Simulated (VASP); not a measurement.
Method: vdW-DF2, VASP's PBE PAW potentials (set 64) (plane waves; VASP 6.6.1).

VASP ran on this input.

### INCAR
```
SYSTEM = MoSe2
PREC = Accurate; ENCUT = 520; LREAL = .FALSE.
LASPH = .TRUE.
EDIFF = 1E-7; NELM = 100; ALGO = Normal
LMAXMIX = 4
ISMEAR = 0; SIGMA = 0.05
GGA = ML; LUSE_VDW = .TRUE.; AGGAC = 0.0
ZAB_VDW = -1.8867
IBRION = 2; NSW = 30; ISIF = 4
EDIFFG = -0.01
LWAVE = .FALSE.; LCHARG = .FALSE.
```

### POSCAR
```
MoSe2
1
    1.6893944556    -2.9261175040     0.0000000000
    1.6893944556     2.9261175040     0.0000000000
    0.0000000000     0.0000000000    13.3804232537
Mo Se
2 4
Direct
  0.3333330000   0.6666670000   0.2500000000
  0.6666670000   0.3333330000   0.7500000000
  0.3333330000   0.6666670000   0.8741778717
  0.6666670000   0.3333330000   0.3741778717
  0.6666670000   0.3333330000   0.1258221283
  0.3333330000   0.6666670000   0.6258221283
```

**KPOINTS**
```
Regular mesh
0
Gamma
  7 7 2
0 0 0
```

POTCAR, in this order: Mo_sv Se (PBE.64 set). Program: vasp_std.

What VASP printed:

### OUTCAR
```
 ion  position               nearest neighbor table
   1  0.333  0.667  0.250-   4 2.56   5 2.56   4 2.56   5 2.56   4 2.56   5 2.56
   2  0.667  0.333  0.750-   3 2.56   6 2.56   3 2.56   6 2.56   3 2.56   6 2.56
   3  0.333  0.667  0.874-   2 2.56   2 2.56   2 2.56
   4  0.667  0.333  0.374-   1 2.56   1 2.56   1 2.56
   5  0.667  0.333  0.126-   1 2.56   1 2.56   1 2.56
   6  0.333  0.667  0.626-   2 2.56   2 2.56   2 2.56
  LATTYP: Found a hexagonal cell.
 ALAT       =     3.3787893207
 C/A-ratio  =     3.9601235779
 Subroutine PRICEL returns:
 Original cell was already a primitive cell.
 Subroutine GETGRP returns: Found 24 space group operations
The static configuration has the point symmetry D_3d.
 The point group associated with its full space group is D_6h.
The dynamic configuration has the point symmetry D_3d.
 Subroutine INISYM returns: Found 24 space group operations
 Subroutine IBZKPT returns following result:
 Found     16 irreducible k-points:

 Following reciprocal coordinates:
            Coordinates               Weight
  0.000000  0.000000  0.000000      1.000000
  0.142857  0.000000  0.000000      6.000000
  0.285714  0.000000  0.000000      6.000000
  0.428571  0.000000  0.000000      6.000000
  0.142857  0.142857  0.000000      6.000000
  0.285714  0.142857  0.000000     12.000000
  0.428571  0.142857  0.000000      6.000000
  0.285714  0.285714  0.000000      6.000000
  0.000000  0.000000  0.500000      1.000000
  0.142857  0.000000  0.500000      6.000000
  0.285714  0.000000  0.500000      6.000000
  0.428571  0.000000  0.500000      6.000000
  0.142857  0.142857  0.500000      6.000000
  0.285714  0.142857  0.500000     12.000000
  0.428571  0.142857  0.500000      6.000000
  0.285714  0.285714  0.500000      6.000000
   k-points           NKPTS =     16   k-points in BZ     NKDIM =     16   number of bands    NBANDS=     31
   number of dos      NEDOS =    301   number of ions     NIONS =      6
...
```

File OSZICAR:
```
       N       E                     dE             d eps       ncg     rms          rms(c)
DAV:   1     0.453575998375E+03    0.45358E+03   -0.29016E+04  1136   0.155E+03
DAV:   2     0.100878951647E+01   -0.45257E+03   -0.44209E+03  1244   0.372E+02
DAV:   3    -0.247551176184E+02   -0.25764E+02   -0.25566E+02  1276   0.755E+01
DAV:   4    -0.254004728530E+02   -0.64536E+00   -0.64351E+00  1229   0.111E+01
DAV:   5    -0.254163751738E+02   -0.15902E-01   -0.15887E-01  1365   0.160E+00    0.206E+01
DAV:   6    -0.243122273601E+02    0.11041E+01   -0.25742E+01  1050   0.234E+01    0.799E+00
DAV:   7    -0.234823313920E+02    0.82990E+00   -0.14495E+01  1122   0.171E+01    0.589E+00
DAV:   8    -0.232005857966E+02    0.28175E+00   -0.12901E+00  1314   0.585E+00    0.172E+00
DAV:   9    -0.232035314359E+02   -0.29456E-02   -0.22029E-01  1327   0.222E+00    0.726E-01
DAV:  10    -0.232003127190E+02    0.32187E-02   -0.30281E-02  1333   0.894E-01    0.139E-01
DAV:  11    -0.232007644772E+02   -0.45176E-03   -0.13930E-03  1176   0.242E-01    0.504E-02
DAV:  12    -0.232007748862E+02   -0.10409E-04   -0.35649E-04  1334   0.110E-01    0.180E-02
DAV:  13    -0.232007727220E+02    0.21642E-05   -0.16343E-05  1328   0.225E-02    0.553E-03
DAV:  14    -0.232007734149E+02   -0.69288E-06   -0.32319E-06  1230   0.989E-03    0.180E-03
DAV:  15    -0.232007734863E+02   -0.71420E-07   -0.38477E-07  1039   0.408E-03
   1 F= -.23200773E+02 E0= -.23200773E+02  d E =-.232008E+02
       N       E                     dE             d eps       ncg     rms          rms(c)
DAV:   1    -0.232612570671E+02   -0.60484E-01   -0.54160E+00   992   0.112E+01    0.152E+00
DAV:   2    -0.232741774226E+02   -0.12920E-01   -0.34809E-01  1139   0.235E+00    0.700E-01
DAV:   3    -0.232706940606E+02    0.34834E-02   -0.60773E-02  1236   0.119E+00    0.614E-01
DAV:   4    -0.232673427326E+02    0.33513E-02   -0.11941E-02  1256   0.505E-01    0.275E-01
DAV:   5    -0.232672015757E+02    0.14116E-03   -0.15609E-03  1209   0.199E-01    0.548E-02
DAV:   6    -0.232671744515E+02    0.27124E-04   -0.18313E-04  1296   0.701E-02    0.165E-02
DAV:   7    -0.232671736117E+02    0.83980E-06   -0.10326E-05  1184   0.162E-02    0.470E-03
DAV:   8    -0.232671737077E+02   -0.95984E-07   -0.11550E-06  1250   0.579E-03    0.232E-03
DAV:   9    -0.232671737327E+02   -0.24941E-07   -0.15567E-07   776   0.268E-03
   2 F= -.23267174E+02 E0= -.23267174E+02  d E =-.664002E-01
       N       E                     dE             d eps       ncg     rms          rms(c)
DAV:   1    -0.232673813424E+02   -0.20763E-03   -0.22889E-02   992   0.725E-01    0.995E-02
DAV:   2    -0.232674312189E+02   -0.49876E-04   -0.13750E-03  1147   0.149E-01    0.419E-02
DAV:   3    -0.232674160343E+02    0.15185E-04   -0.20797E-04  1242   0.708E-02    0.373E-02
DAV:   4    -0.232674030988E+02    0.12935E-04   -0.45692E-05  1211   0.311E-02    0.175E-02
DAV:   5    -0.232674013411E+02    0.17577E-05   -0.65585E-06  1218   0.132E-02    0.356E-03
DAV:   6    -0.232674013073E+02    0.33853E-07   -0.63950E-07  1081   0.425E-03
   3 F= -.23267401E+02 E0= -.23267401E+02  d E =-.666278E-01
       N       E                     dE             d eps       ncg     rms          rms(c)
DAV:   1    -0.233638599918E+02   -0.96459E-01   -0.44821E+00   992   0.133E+01    0.173E+00
DAV:   2    -0.233113384377E+02    0.52522E-01   -0.34379E-01  1192   0.305E+00    0.969E-01
DAV:   3    -0.232974990492E+02    0.13839E-01   -0.88105E-02  1195   0.144E+00    0.433E-01
DAV:   4    -0.232921002237E+02    0.53988E-02   -0.28459E-02  1227   0.783E-01    0.202E-01
DAV:   5    -0.232917086450E+02    0.39158E-03   -0.24176E-03  1233   0.237E-01    0.439E-02
DAV:   6    -0.232916923641E+02    0.16281E-04   -0.21479E-04  1140   0.761E-02    0.197E-02
DAV:   7    -0.232916954209E+02   -0.30567E-05   -0.30823E-05  1379   0.288E-02    0.982E-03
DAV:   8    -0.232916956708E+02   -0.24998E-06   -0.44879E-06  1230   0.125E-02    0.144E-03
DAV:   9    -0.232916957426E+02   -0.71781E-07   -0.18951E-07   914   0.270E-03
   4 F= -.23291696E+02 E0= -.23291696E+02  d E =-.242944E-01
       N       E                     dE             d eps       ncg     rms          rms(c)
DAV:   1    -0.233984977525E+02   -0.10680E+00   -0.61138E+00   992   0.156E+01    0.202E+00
DAV:   2    -0.233271273611E+02    0.71370E-01   -0.45221E-01  1168   0.352E+00    0.111E+00
DAV:   3    -0.233089071846E+02    0.18220E-01   -0.11372E-01  1211   0.164E+00    0.498E-01
DAV:   4    -0.233018813825E+02    0.70258E-02   -0.38793E-02  1227   0.902E-01    0.234E-01
DAV:   5    -0.233013435471E+02    0.53784E-03   -0.37081E-03  1247   0.289E-01    0.560E-02
DAV:   6    -0.233013163026E+02    0.27244E-04   -0.35667E-04  1212   0.986E-02    0.223E-02
DAV:   7    -0.233013206191E+02   -0.43165E-05   -0.31879E-05  1279   0.320E-02    0.102E-02
DAV:   8    -0.233013212528E+02   -0.63368E-06   -0.42523E-06  1127   0.129E-02    0.170E-03
DAV:   9    -0.233013213297E+02   -0.76988E-07   -0.37002E-07  1068   0.300E-03
   5 F= -.23301321E+02 E0= -.23301321E+02  d E =-.339200E-01
       N       E                     dE             d eps       ncg     rms          rms(c)
DAV:   1    -0.233014676818E+02   -0.14643E-03   -0.85003E-03   992   0.583E-01    0.770E-02
DAV:   2    -0.233013688960E+02    0.98786E-04   -0.66477E-04  1185   0.134E-01    0.428E-02
DAV:   3    -0.233013418420E+02    0.27054E-04   -0.17258E-04  1171   0.630E-02    0.189E-02
DAV:   4    -0.233013319718E+02    0.98702E-05   -0.52757E-05  1197   0.339E-02    0.923E-03
DAV:   5    -0.233013316005E+02    0.37137E-06   -0.44856E-06  1245   0.103E-02    0.180E-03
DAV:   6    -0.233013316584E+02   -0.57916E-07   -0.37024E-07   970   0.306E-03
   6 F= -.23301332E+02 E0= -.23301332E+02  d E =-.339304E-01
       N       E                     dE             d eps       ncg     rms          rms(c)
DAV:   1    -0.233013483998E+02   -0.16799E-04   -0.66566E-03   992   0.368E-01    0.506E-02
DAV:   2    -0.233013673782E+02   -0.18978E-04   -0.37255E-04  1154   0.752E-02    0.203E-02
DAV:   3    -0.233013637784E+02    0.35998E-05   -0.40856E-05  1199   0.316E-02    0.177E-02
DAV:   4    -0.233013611241E+02    0.26543E-05   -0.10004E-05  1238   0.144E-02    0.869E-03
DAV:   5    -0.233013603772E+02    0.74686E-06   -0.15063E-06  1154   0.651E-03    0.155E-03
DAV:   6    -0.233013604084E+02   -0.31203E-07   -0.13286E-07   665   0.202E-03
   7 F= -.23301360E+02 E0= -.23301360E+02  d E =-.287500E-04
```

OUTCAR:
```
------------------------ aborting loop because EDIFF is reached ----------------------------------------
  FORCE on cell =-STRESS in cart. coord.  units (eV):
  Direction    XX          YY          ZZ          XY          YZ          ZX
  --------------------------------------------------------------------------------------
  Total        2.0992817      2.0992826      2.0676954      0.0000000      0.0000000      0.0000000
  in kB       25.4248630     25.4248739     25.0423144      0.0000000      0.0000000      0.0000000
  external PRESSURE =      25.2973504 kB  Pullay stress =       0.0000000 kB
  volume of cell :      132.29
      direct lattice vectors                 reciprocal lattice vectors
     1.706282597 -2.955368787 -0.000000000     0.293034695 -0.169183623  0.000000000
     1.706282597  2.955368787  0.000000000     0.293034695  0.169183623  0.000000000
    -0.000000000 -0.000000000 13.116864565    -0.000000000 -0.000000000  0.076237732
  FREE ENERGIE OF THE ION-ELECTRON SYSTEM (eV)
  ---------------------------------------------------
  free  energy   TOTEN  =       -23.3013604084 eV

  energy  without entropy=      -23.3013604084  energy(sigma->0) =      -23.30136041

 reached required accuracy - stopping structural energy minimisation
```
(Selected blocks of OUTCAR.)

### CONTCAR
```
MoSe2
   1.00000000000000
     1.7062825973507185   -2.9553687874404666   -0.0000000000000000
     1.7062825973507185    2.9553687874404666    0.0000000000000000
    -0.0000000000000000   -0.0000000000000000   13.1168645650480666
  Mo              Se
     2     4
Direct
     0.3333330000000032    0.6666669999999968    0.2500000000000000
     0.6666669999999968    0.3333330000000032    0.7500000000000000
     0.3333330000000032    0.6666669999999968    0.8794222361800698
     0.6666669999999968    0.3333330000000032    0.3794222361800699
     0.6666669999999968    0.3333330000000032    0.1205777638199301
     0.3333330000000032    0.6666669999999968    0.6205777638199302
```

The compound is MoSe2 in the 2H layered structure. This cell is one point of a volume scan, at 0.94 of the reference volume. Symmetry was kept, so distortions that lower it aren't found.
